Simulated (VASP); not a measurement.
BPF2, a slab with vacuum:

```
B P F
1.0
     3.27957    0.00000    0.00000
    -1.63978    2.84019    0.00000
     0.00000    0.00000   32.00000
B P F
1 1 2
Direct
  0.33333 0.66667 0.50972
  0.66667 0.33333 0.49011
  0.33333 0.66667 0.55303
  0.66667 0.33333 0.43995
```

The cell was built by a generator and needn't be a form met in nature.

Base run:

- Program: VASP 6.6.1
- Functional: PBE
- Dispersion: D3(BJ)
- Potentials or basis: VASP PAW PBE potentials, release 64 (B, P, F)
- Cutoff: 520 eV
- k mesh: 9 × 9 × 1
- Occupations: gaussian, width 0.1 eV
- Spin: no spin polarisation

Its results: band gap on the k mesh 0.91 eV, direct; largest force 0.231 eV/Å.

Q: The run is repeated on the same cell with these changes: functional from PBE to HSE06; occupations from gaussian, width 0.1 eV to gaussian, width 0.02 eV. What comes out?

A: Band gap on the k mesh 2.05 eV, direct; largest force 0.727 eV/Å.

Caveats: the PAW data sets were made with another functional, which shifts forces and pressure a little (some runs).

A k mesh can miss the band edges.

Wall time of the runs with 4 atoms in the input: PBE+D3(BJ) single point, 39 s; HSE06+D3(BJ) single point, 66 min. They ran on one MPI rank of Intel Xeon 6975P-C (Granite Rapids). Launch command: `mpirun -np 1 vasp_std > vasp.out`. The times give a sense of scale, and aren't a controlled comparison. The hosts were shared, so the times are rough.
